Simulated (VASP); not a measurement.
These are PBE GGA, VASP's PBE PAW potentials (set 64) (plane waves; VASP) values and carry that method's errors.

Input for VASP

**POSCAR**
```
CsPbBr3
1
    8.2890000000     0.0000000000     0.0000000000
    0.0000000000    11.6472710000     0.0000000000
    0.0000000000     0.0000000000     7.9431090000
Cs Pb Br
4 4 12
Direct
  0.4398400000   0.2500000000   0.5194500000
  0.5601600000   0.7500000000   0.4805500000
  0.0601600000   0.7500000000   0.0194500000
  0.9398400000   0.2500000000   0.9805500000
  0.0000000000   0.5000000000   0.5000000000
  0.5000000000   0.5000000000   0.0000000000
  0.5000000000   0.0000000000   0.0000000000
  0.0000000000   0.0000000000   0.5000000000
  0.9937400000   0.7500000000   0.5596700000
  0.0062600000   0.2500000000   0.4403300000
  0.5062600000   0.2500000000   0.0596700000
  0.4937400000   0.7500000000   0.9403300000
  0.2010200000   0.0317000000   0.8027900000
  0.7989800000   0.9683000000   0.1972100000
  0.2989800000   0.9683000000   0.3027900000
  0.7010200000   0.0317000000   0.6972100000
  0.7010200000   0.4683000000   0.6972100000
  0.2989800000   0.5317000000   0.3027900000
  0.7989800000   0.5317000000   0.1972100000
  0.2010200000   0.4683000000   0.8027900000
```

File KPOINTS:
```
Automatic mesh
0
Gamma
4 4 4
0 0 0
```

**INCAR**
```
SYSTEM = CsPbBr3
PREC = Accurate
ENCUT = 300
EDIFF = 1E-03
NELM = 100
ALGO = Normal
LREAL = Auto
LASPH = .TRUE.
ISMEAR = -1
SIGMA = 0.5
GGA = PE
LMAXMIX = 4
LWAVE = .FALSE.
LCHARG = .FALSE.
ISIF = 2
```

POTCAR, in this order: Cs_sv Pb_d Br (PBE.64 set). Program: vasp_std.

At this cut-off the stress carries a Pulay error, which pulls relaxed volumes low. Gaps are read on the run's mesh, which can miss a band edge. Unless said otherwise, spin-orbit coupling is left out, though it shifts the bands of the heavy elements here.

Task: What does the run give for the energy per atom (σ→0), pressure, largest force, band gap (on the k-mesh)?

Result: 
```
Property                          Result
------------------------  --------------
energy per atom (σ→0)     -3.150 eV/atom
band gap (on the k-mesh)         1.85 eV
pressure                       21.3 kbar
largest force                 0.098 eV/Å
```

### OSZICAR
```
...
DAV:   5    -0.658983079183E+02   -0.27716E+00   -0.27700E+00  7492   0.560E+00    0.882E+00
DAV:   6    -0.638505883700E+02    0.20477E+01   -0.35252E+00  8388   0.106E+01    0.535E+00
DAV:   7    -0.637471563434E+02    0.10343E+00   -0.21999E+00  8100   0.445E+00    0.200E+00
DAV:   8    -0.637757918702E+02   -0.28636E-01   -0.31790E-01  7619   0.246E+00    0.517E-01
DAV:   9    -0.637777479612E+02   -0.19561E-02   -0.37569E-02  7948   0.865E-01    0.161E-01
DAV:  10    -0.637793401870E+02   -0.15922E-02   -0.42629E-03  5426   0.188E-01    0.975E-02
DAV:  11    -0.637802980368E+02   -0.95785E-03   -0.10524E-03  3900   0.147E-01
   1 F= -.63780298E+02 E0= -.63008133E+02  d E =-.154433E+01
```

The structure comes from a computed database's CsPbBr3 entry; how it stands against other phases isn't given here. The cell was not relaxed at this level. The run is one of a series of settings (EDIFF = 1E-03, SIGMA = 0.5, KPOINTS 4×4×4 Γ-centred mesh against the base run), some of them coarse on purpose. Here the Fermi smearing of 0.5 eV is far too wide for an insulator: it lifts electrons across the gap, so the energy, pressure and forces are those of hot electrons, and the σ→0 energy only roughly corrects for this.
